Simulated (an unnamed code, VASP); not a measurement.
# Si7GeO16 (amorphous 88SiO2-12GeO2 (mol %)): VASP beside the unnamed code, part 2 of 2

Wanted: the spread between two codes on one cell, functional and k mesh. Of the first pair: The structure shown is the start of the unnamed-code relaxation below; VASP solves that cell, so the two are compared at the walk's first step.

VASP 6.6.1 and the unnamed code.

So far. Step 3 (VASP: single point, PBE, start cell, pair 1): The run ends at a pressure of 3.56 GPa, with forces up to 4.6 eV/Å.

### Step 4. Side by side

Known differences besides the potentials themselves: the cutoff is 420 eV in the unnamed code and 520 eV in VASP (PREC = Accurate, projectors in real space). Total energies have different zeros and are not compared.

Forces on 9 of the 96 atoms, those with the largest forces and the largest differences (eV/Å; atoms numbered as in POSCAR):

```csv
atom,"unnamed code x, y, z","VASP x, y, z"
Si17,"0.159, -0.788, -0.913","0.176, -0.659, -0.816"
Si18,"-3.158, -3.349, 0.905","-3.111, -3.300, 0.902"
Si19,"-1.619, -1.934, 0.499","-1.594, -1.920, 0.500"
Si22,"2.119, -2.320, -0.010","2.073, -2.276, -0.010"
Si24,"0.741, 0.954, 2.012","0.741, 0.947, 1.992"
Ge32,"-0.254, 2.659, -0.267","-0.235, 2.597, -0.274"
O44,"-0.211, -1.519, -0.996","-0.230, -1.653, -1.097"
O68,"-0.708, 2.340, -1.119","-0.800, 2.331, -1.199"
O81,"0.613, 0.533, 2.415","0.605, 0.591, 2.458"
```

The forces differ by 32 meV/Å r.m.s., which is 3.8 % of the r.m.s. force of 0.832 eV/Å (both taken over all components).

### Step 5. The unnamed code: relaxation, PBE

This run makes the geometry at which the two programs are then compared. The cell compared in this pair holds 1401.82 Å³, against 1460.17 Å³ for the pair before.

The structure compared here is the end of the unnamed-code relaxation.

This is the run of step 2 again, met here at its other cell.

### Step 6. VASP: single point, PBE, relaxed cell, pair 2

The same cell, functional, mesh and smearing now go to VASP, with its own data sets.

INCAR reads:

```
SYSTEM = Si7GeO16
PREC = Accurate
ENCUT = 600
EDIFF = 1E-06
NELM = 120
ISMEAR = -1
SIGMA = 0.025
LREAL = Auto
ALGO = Normal
GGA = PE
NBANDS = 344
LORBIT = 11
LWAVE = .FALSE.
LCHARG = .FALSE.
ISIF = 2
LASPH = .TRUE.
GGA_COMPAT = .FALSE.
EFERMI = MIDGAP
NCORE = 2
```

POSCAR reads:

```
Si7GeO16
1.0
   11.5973780000      0.1518850000     -0.2943290000
    0.1518850000     11.0583110000     -0.0245990000
   -0.2943290000     -0.0245990000     10.9400910000
Si Ge O
28 4 64
Direct
    0.6546100000      0.2171300000      0.0806800000
    0.1310000000      0.0566700000      0.7553800000
    0.7192900000      0.2398500000      0.5424400000
    0.2401100000      0.9316800000      0.2163000000
    0.7643000000      0.0931800000      0.3184700000
    0.3553200000      0.1478800000      0.3675500000
    0.2777100000      0.6938500000      0.7441200000
    0.6107300000      0.5304900000      0.7882700000
    0.9238000000      0.7761200000      0.9784500000
    0.0589800000      0.1854700000      0.9852800000
    0.3107800000      0.9037700000      0.9325500000
    0.5024500000      0.3667900000      0.3900800000
    0.1561000000      0.2449700000      0.5430900000
    0.4164900000      0.7529200000      0.3448600000
    0.9343700000      0.8838000000      0.7107200000
    0.8292000000      0.4665600000      0.6712100000
    0.4632800000      0.3223500000      0.9181600000
    0.0364600000      0.6051900000      0.3468100000
    0.0443200000      0.5660600000      0.0867000000
    0.8912800000      0.3470300000      0.0901800000
    0.1080100000      0.4556600000      0.7167300000
    0.7993900000      0.5655600000      0.4174000000
    0.9812300000      0.9816300000      0.1731700000
    0.5840500000      0.5771000000      0.2467700000
    0.5803800000      0.9678400000      0.9513300000
    0.4482700000      0.5760900000      0.5691000000
    0.2190800000      0.3793200000      0.9787700000
    0.5573400000      0.9630000000      0.4324900000
    0.6600800000      0.7046300000      0.0019000000
    0.0996100000      0.7251400000      0.5922400000
[... 60 atom lines left out ...]
    0.5731400000      0.5600400000      0.6426000000
    0.8070300000      0.7008600000      0.9751100000
    0.2937800000      0.8162800000      0.2969600000
    0.8018700000      0.5689800000      0.5657700000
    0.5902700000      0.6576200000      0.8643400000
    0.6732300000      0.1445000000      0.6411900000
```

KPOINTS reads:

```
Automatic mesh
0
Gamma
1 1 1
0 0 0
```

The projector-augmented-wave data sets are Si, Ge_d and O (PBE family, release 64).

The run is started by

```
$ mpirun -np 8 vasp_gam
```

Numbers of over 12 decimals in the logs are rounded to 6 here.

The log of the run:

```text
[... set-up lines as in an earlier step ...]
 entering main loop
       N       E                     dE             d eps       ncg     rms          rms(c)
DAV:   1     0.109374267964E+05    0.10937E+05   -0.27943E+05  1024   0.242E+03
DAV:   2     0.132180614128E+04   -0.96156E+04   -0.87795E+04   832   0.779E+02
DAV:   3    -0.645007182258E+03   -0.19668E+04   -0.19046E+04   768   0.264E+02
DAV:   4    -0.825590982271E+03   -0.18058E+03   -0.17842E+03   816   0.966E+01
[...]
DAV:  18    -0.731682744385E+03    0.14354E-05   -0.27204E-05   816   0.136E-02    0.156E-02
DAV:  19    -0.731682743551E+03    0.83468E-06   -0.10241E-05   792   0.668E-03    0.703E-03
DAV:  20    -0.731682743524E+03    0.26179E-07   -0.81773E-07   528   0.327E-03
   1 F= -.73168274E+03 E0= -.73168274E+03  d E =-.564171E-12
```

Parts of OUTCAR (step 6):

```text
  Total       -1.3689093     -1.4794730     -1.6069087      0.0736901      0.1297960      0.0715138
  in kB       -1.5645592     -1.6909252     -1.8365745      0.0842221      0.1483470      0.0817348
  external PRESSURE =      -1.6973529 kB  Pullay stress =       0.0000000 kB

  FREE ENERGIE OF THE ION-ELECTRON SYSTEM (eV)
  ---------------------------------------------------
  free  energy   TOTEN  =      -731.6827435245 eV

  energy  without entropy=     -731.6827435245  energy(sigma->0) =     -731.68274352

[... 3 further parts left out ...]
[key lines of the parts left out:]
E-fermi :   3.4071
```

The run ends at a pressure of -0.17 GPa, with forces up to 0.16 eV/Å.

### Step 7. Comparison

What differs besides the data sets and the points named for the pairs above, as far as they apply: the cutoff is 420 eV in the unnamed code and 600 eV in VASP (PREC = Accurate, projectors in real space). Total energies have different zeros and are not compared.

The two programs side by side:

```csv
quantity,unnamed code,VASP,difference
pressure (GPa),-0.01,-0.17,+0.16
gap on the k mesh (eV),1.492,1.466,+0.026
```

Forces on 7 of the 96 atoms, those with the largest forces and the largest differences (eV/Å; atoms numbered as in POSCAR):

```csv
atom,"unnamed code x, y, z","VASP x, y, z"
Si17,"0.001, -0.007, -0.005","0.043, 0.139, 0.075"
Si18,"0.001, 0.007, 0.005","0.051, 0.065, 0.006"
O44,"0.001, 0.003, 0.004","-0.039, -0.121, -0.081"
O58,"0.002, 0.001, 0.002","-0.090, 0.030, 0.020"
O75,"0.003, -0.002, 0.001","0.032, 0.034, -0.083"
O92,"0.000, 0.001, 0.000","-0.099, 0.003, 0.017"
O96,"0.000, 0.003, 0.001","-0.001, -0.078, 0.018"
```

The forces differ by 28 meV/Å r.m.s., where the r.m.s. force is 0.004 eV/Å in the unnamed code and 0.028 eV/Å in VASP: the atoms lie near their places of rest in the unnamed code, so a percentage would say little (all taken over all components). A gap on the mesh is an upper bound, since the band edges may lie between its points.

### Step 8. What came out

```json
{"r.m.s. force difference (single point, PBE, start cell, pair 1)": "3.8 % of the r.m.s. force", "r.m.s. force difference (single point, PBE, relaxed cell, pair 2)": "28 meV/Å"}
```

The r.m.s. force difference is 28 meV/Å (single point, PBE, relaxed cell, pair 2), beyond the 12 meV/Å picked in this series as the mark of a large difference. What causes the difference of the single point, PBE, start cell, pair 1 pair stays open here. What causes the difference of the single point, PBE, relaxed cell, pair 2 pair stays open here. Such differences can come from data sets, numerical settings and the points named under the comparisons, not from the functional's error against experiment.

[Lines on the potential files, build, host, timing and source positions are cut from VASP's logs without a mark.]

[Logs are printed without paths, hosts, clocks, repeated set-up lines and the standing remarks that a program may print on its own settings, such as how far it seeks lower states.]

[Hosts, paths, dates, database ids (printed as entryN), source tags and the programs' standing remarks are cut or masked in the printed files.]

[VASP runs that did not converge can be left out without a line of their own.]
